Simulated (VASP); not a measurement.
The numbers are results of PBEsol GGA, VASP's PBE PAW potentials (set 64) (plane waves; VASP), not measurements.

The input files of a VASP run:

**KPOINTS**
```
k-points along high-symmetry lines
12
Line-mode
Reciprocal
  0.000000   0.000000   0.000000 ! GAMMA
  0.000000   0.500000   0.000000 ! X

  0.000000   0.500000   0.000000 ! X
  0.500000   0.500000   0.000000 ! M

  0.500000   0.500000   0.000000 ! M
  0.000000   0.000000   0.000000 ! GAMMA

  0.000000   0.000000   0.000000 ! GAMMA
  0.500000   0.500000   0.500000 ! R

  0.500000   0.500000   0.500000 ! R
  0.000000   0.500000   0.000000 ! X

  0.500000   0.500000   0.500000 ! R
  0.500000   0.500000   0.000000 ! M

  0.500000   0.500000   0.000000 ! M
  0.500000   0.000000   0.000000 ! X_1
```

### INCAR
```
PREC=Accurate
LASPH=.TRUE.
GGA=PS
LMAXMIX=6   ! l cut-off of mixed one-centre charges
LWAVE=.FALSE.
LORBIT=11
SYSTEM=PtAs2
ALGO=Normal   ! blocked Davidson
ICHARG=11
ISMEAR=0   ! Gaussian
NELM=100   ! most electronic steps
SIGMA=0.05   ! width (eV)
LREAL=.FALSE.   ! projection in real space or not
EDIFF=1E-7
ENCUT=400
LCHARG=.FALSE.
```

### POSCAR
```
PtAs2
1
    5.9821255895    -0.0000000000     0.0000000000
   -0.0000000000     5.9821255895     0.0000000000
    0.0000000000     0.0000000000     5.9821255895
As Pt
8 4
Direct
  0.6169706332   0.8830293668   0.1169706332
  0.1169706332   0.6169706332   0.8830293668
  0.6169706332   0.6169706332   0.6169706332
  0.3830293668   0.3830293668   0.3830293668
  0.8830293668   0.1169706332   0.6169706332
  0.8830293668   0.3830293668   0.1169706332
  0.1169706332   0.8830293668   0.3830293668
  0.3830293668   0.1169706332   0.8830293668
  0.0000000000   0.5000000000   0.5000000000
  0.5000000000   0.0000000000   0.5000000000
  0.0000000000   0.0000000000   0.0000000000
  0.5000000000   0.5000000000   0.0000000000
```

POTCAR, in this order: As Pt (PBE.64 set). Program: vasp_std. Read from the step before: CHGCAR.

Output of the run:

**OUTCAR**
```
 ion  position               nearest neighbor table
   1  0.617  0.883  0.117-   8 2.42  10 2.50  11 2.50  12 2.50
   2  0.117  0.617  0.883-   6 2.42   9 2.50  11 2.50  12 2.50
   3  0.617  0.617  0.617-   4 2.42   9 2.50  10 2.50  12 2.50
   4  0.383  0.383  0.383-   3 2.42   9 2.50  10 2.50  12 2.50
   5  0.883  0.117  0.617-   7 2.42   9 2.50  10 2.50  11 2.50
   6  0.883  0.383  0.117-   2 2.42   9 2.50  11 2.50  12 2.50
   7  0.117  0.883  0.383-   5 2.42   9 2.50  10 2.50  11 2.50
   8  0.383  0.117  0.883-   1 2.42  10 2.50  11 2.50  12 2.50
   9  0.000  0.500  0.500-   2 2.50   3 2.50   4 2.50   5 2.50   6 2.50   7 2.50
  10  0.500  0.000  0.500-   1 2.50   3 2.50   4 2.50   5 2.50   7 2.50   8 2.50
  11  0.000  0.000  0.000-   1 2.50   2 2.50   5 2.50   6 2.50   7 2.50   8 2.50
  12  0.500  0.500  0.000-   1 2.50   2 2.50   3 2.50   4 2.50   6 2.50   8 2.50
  LATTYP: Found a simple cubic cell.
 ALAT       =     5.9821255895
 Subroutine PRICEL returns:
 Original cell was already a primitive cell.
 Subroutine GETGRP returns: Found 24 space group operations
The static configuration has the point symmetry S_6 .
 The point group associated with its full space group is T_h .
The dynamic configuration has the point symmetry S_6 .
 Subroutine INISYM returns: Found 24 space group operations
   k-points           NKPTS =     84   k-points in BZ     NKDIM =     84   number of bands    NBANDS=     48
   number of dos      NEDOS =    301   number of ions     NIONS =     12
   total plane-waves  NPLWV =  64000
...
```

### OSZICAR
```
       N       E                     dE             d eps       ncg     rms          rms(c)
DAV:   1     0.360272976072E+03    0.36027E+03   -0.31026E+04  8120   0.120E+03
DAV:   2    -0.527487595674E+02   -0.41302E+03   -0.39659E+03  9584   0.246E+02
DAV:   3    -0.745603613942E+02   -0.21812E+02   -0.21299E+02  9632   0.534E+01
DAV:   4    -0.750264374842E+02   -0.46608E+00   -0.46340E+00  9480   0.792E+00
DAV:   5    -0.750404979524E+02   -0.14060E-01   -0.14054E-01 10144   0.124E+00
DAV:   6    -0.750408726067E+02   -0.37465E-03   -0.37460E-03  9808   0.200E-01
DAV:   7    -0.750408843213E+02   -0.11715E-04   -0.11715E-04 10080   0.330E-02
DAV:   8    -0.750408848411E+02   -0.51979E-06   -0.51855E-06  8864   0.604E-03
DAV:   9    -0.750408848644E+02   -0.23309E-07   -0.24295E-07  6632   0.122E-03
   1 F= -.75040885E+02 E0= -.75040876E+02  d E =-.177510E-04
```

File OUTCAR:
```
 val. band max:        7.3950195301   @ k =   0.3636   0.3636   0.0000

 cond. band min:       7.6144275158   @ k =   0.5000   0.5000   0.5000



 k-point     1 :       0.0000    0.0000    0.0000
  band No.  band energies     occupation
      1      -6.9335      2.00000
      2      -4.8913      2.00000
      3      -4.8913      2.00000
      4      -4.8913      2.00000
      5      -2.6990      2.00000
      6      -2.6990      2.00000
      7      -2.6990      2.00000
      8      -1.3177      2.00000
      9       0.9001      2.00000
     10       0.9001      2.00000
     11       0.9001      2.00000
     12       1.7126      2.00000
     13       1.7126      2.00000
     14       1.7126      2.00000
     15       2.0893      2.00000
     16       2.0893      2.00000
     17       2.5508      2.00000
     18       2.5508      2.00000
     19       2.5508      2.00000
     20       3.0317      2.00000
     21       3.0317      2.00000
     22       3.0317      2.00000
     23       3.5581      2.00000
     24       3.5581      2.00000
     25       3.5581      2.00000
     26       3.8336      2.00000
     27       3.8336      2.00000
     28       3.8956      2.00000
     29       3.8956      2.00000
     30       3.9570      2.00000
     31       4.0258      2.00000
     32       4.0258      2.00000
     33       4.0258      2.00000
     34       4.8726      2.00000
     35       4.8907      2.00000
     36       4.8908      2.00000
     37       4.8908      2.00000
     38       6.3726      2.00000
     39       6.3726      2.00000
     40       6.3726      2.00000
     41       8.0104      0.00000
     42       8.0104      0.00000
     43       8.0104      0.00000
     44       8.9191      0.00000
     45      11.3737      0.00000
     46      11.3737      0.00000
     47      11.3737      0.00000
     48      11.9435      0.00000

 k-point     2 :       0.0000    0.0455    0.0000
  band No.  band energies     occupation
      1      -6.9255      2.00000
...
```

The density is held fixed in this step, so its total energy and stress have no physical meaning. Unless said otherwise, spin-orbit coupling is left out, though it shifts the bands of the heavy elements here.

The compound is PtAs2 in the pyrite structure. It was relaxed first.
